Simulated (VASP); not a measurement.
Computed with PBEsol GGA, VASP's PBE PAW potentials (set 64) (plane waves; VASP).

VASP input:

INCAR:
```
SYSTEM = Li2Se
PREC = Accurate; ENCUT = 520; LREAL = .False.
LASPH = .True.; ICHARG = 11
EDIFF = 1E-7; NELM = 100; ALGO = Normal
LMAXMIX = 4
ISMEAR = 0; SIGMA = 0.05
GGA = PS
LWAVE = .False.; LCHARG = .False.; LORBIT = 11
```

KPOINTS:
```
k-points along high-symmetry lines
15
Line-mode
Reciprocal
  0.000000   0.000000   0.000000 ! GAMMA
  0.500000   0.000000   0.500000 ! X

  0.500000   0.000000   0.500000 ! X
  0.625000   0.250000   0.625000 ! U

  0.375000   0.375000   0.750000 ! K
  0.000000   0.000000   0.000000 ! GAMMA

  0.000000   0.000000   0.000000 ! GAMMA
  0.500000   0.500000   0.500000 ! L

  0.500000   0.500000   0.500000 ! L
  0.500000   0.250000   0.750000 ! W

  0.500000   0.250000   0.750000 ! W
  0.500000   0.000000   0.500000 ! X
```

File POSCAR:
```
Li2Se
1
    0.0000000000     2.9743136786     2.9743136786
    2.9743136786     0.0000000000     2.9743136786
    2.9743136786     2.9743136786     0.0000000000
Li Se
2 1
Direct
  0.2500000000   0.2500000000   0.2500000000
  0.7500000000   0.7500000000   0.7500000000
  0.0000000000   0.0000000000   0.0000000000
```

POTCAR, in this order: Li_sv Se (PBE.64 set). Program: vasp_std. Read from the step before: CHGCAR.

The run wrote:

### OSZICAR
```
       N       E                     dE             d eps       ncg     rms          rms(c)
DAV:   1     0.360229776114E+02    0.36023E+02   -0.58631E+03  1800   0.118E+03
DAV:   2    -0.551438771156E+01   -0.41537E+02   -0.39649E+02  2272   0.185E+02
DAV:   3    -0.106478383648E+02   -0.51335E+01   -0.51218E+01  3156   0.523E+01
DAV:   4    -0.108966484498E+02   -0.24881E+00   -0.24857E+00  2562   0.113E+01
DAV:   5    -0.109005971977E+02   -0.39487E-02   -0.39485E-02  2626   0.147E+00
DAV:   6    -0.109006610138E+02   -0.63816E-04   -0.63816E-04  2520   0.164E-01
DAV:   7    -0.109006625636E+02   -0.15498E-05   -0.15498E-05  2796   0.212E-02
DAV:   8    -0.109006626214E+02   -0.57769E-07   -0.57780E-07  2520   0.264E-03
   1 F= -.10900663E+02 E0= -.10900663E+02  d E =-.839253E-18
```

### OUTCAR
```
 val. band max:        1.0820034600   @ k =   0.0000   0.0000   0.0000

 cond. band min:       3.8909306687   @ k =   0.5000   0.0000   0.5000



 k-point     1 :       0.0000    0.0000    0.0000
  band No.  band energies     occupation
      1     -42.9027      2.00000
      2     -42.8735      2.00000
      3     -10.4015      2.00000
      4       1.0820      2.00000
      5       1.0820      2.00000
      6       1.0820      2.00000
      7       4.4451      0.00000
      8       6.6595      0.00000
      9       6.6595      0.00000
     10       6.6595      0.00000

 k-point     2 :       0.0357    0.0000    0.0357
  band No.  band energies     occupation
      1     -42.9026      2.00000
      2     -42.8737      2.00000
      3     -10.3957      2.00000
      4       1.0215      2.00000
      5       1.0546      2.00000
      6       1.0546      2.00000
      7       4.5184      0.00000
      8       6.6672      0.00000
      9       6.7062      0.00000
     10       6.7062      0.00000

 k-point     3 :       0.0714    0.0000    0.0714
  band No.  band energies     occupation
      1     -42.9022      2.00000
      2     -42.8740      2.00000
      3     -10.3786      2.00000
      4       0.8573      2.00000
      5       0.9762      2.00000
      6       0.9762      2.00000
      7       4.7151      0.00000
      8       6.6900      0.00000
      9       6.8424      0.00000
     10       6.8424      0.00000

 k-point     4 :       0.1071    0.0000    0.1071
  band No.  band energies     occupation
      1     -42.9016      2.00000
      2     -42.8745      2.00000
      3     -10.3509      2.00000
      4       0.6262      2.00000
      5       0.8561      2.00000
      6       0.8561      2.00000
      7       4.9785      0.00000
      8       6.7267      0.00000
      9       7.0583      0.00000
     10       7.0583      0.00000

 k-point     5 :       0.1429    0.0000    0.1429
  band No.  band energies     occupation
...
```

The density is held fixed in this step, so its total energy and stress have no physical meaning.

The compound is Li2Se in the antifluorite structure. It was relaxed first.
